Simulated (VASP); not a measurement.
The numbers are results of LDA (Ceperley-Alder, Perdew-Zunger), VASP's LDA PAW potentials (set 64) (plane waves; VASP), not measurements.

A VASP calculation is set up with these files.

### INCAR
```
# general
SYSTEM   =  PtAl2
PREC     =  Accurate
ENCUT    =  500
LREAL    =  .FALSE.
LASPH    =  .TRUE.

# electronic loop
EDIFF    =  1E-6
NELM     =  100
ALGO     =  Normal
LMAXMIX  =  6

# smearing
ISMEAR   =  1
SIGMA    =  0.1

# ions
IBRION   =  2
NSW      =  40
ISIF     =  3
EDIFFG   =  -0.02
PSTRESS  =  100

# output
LWAVE    =  .FALSE.
LCHARG   =  .FALSE.
```

File POSCAR:
```
PtAl2
1
   -0.0000000000     2.8712125968     2.8712125968
    2.8712125968     0.0000000000     2.8712125968
    2.8712125968     2.8712125968    -0.0000000000
Al Pt
2 1
Direct
  0.2500000000   0.2500000000   0.2500000000
  0.7500000000   0.7500000000   0.7500000000
  0.0000000000   0.0000000000   0.0000000000
```

KPOINTS:
```
Automatic mesh
0
Gamma
9 9 9
0 0 0
```

POTCAR, in this order: Al Pt (LDA.64 set). Program: vasp_std.

Unless said otherwise, spin-orbit coupling is left out, though it shifts the bands of the heavy elements here.

Question: Predict the energy per atom (σ→0) and band gap (on the k-mesh).

Answer: 
The energy per atom (σ→0) is -6174 meV/atom and the band gap (on the k-mesh) is none (metal, semimetal or under 0.01 eV).

**OSZICAR**
```
...
DAV:   6    -0.186638167901E+02    0.55077E+00   -0.23122E+00   988   0.152E+01    0.263E+00
DAV:   7    -0.185641016687E+02    0.99715E-01   -0.15218E-01   936   0.392E+00    0.186E+00
DAV:   8    -0.185219547653E+02    0.42147E-01   -0.34576E-02   980   0.172E+00    0.268E-01
DAV:   9    -0.185217581376E+02    0.19663E-03   -0.16781E-03  1000   0.379E-01    0.165E-01
DAV:  10    -0.185217525557E+02    0.55818E-05   -0.20782E-04   992   0.137E-01    0.165E-02
DAV:  11    -0.185217495740E+02    0.29818E-05   -0.12058E-05  1004   0.369E-02    0.767E-03
DAV:  12    -0.185217496364E+02   -0.62449E-07   -0.48052E-07   548   0.593E-03
   1 F= -.15567036E+02 E0= -.15567174E+02  d E =-.155670E+02
```

The compound is PtAl2 in the fluorite structure. It was relaxed first under an external pressure of 10 GPa. F and E0 in the last line of OSZICAR include the pressure–volume term, which the energy per atom leaves out.
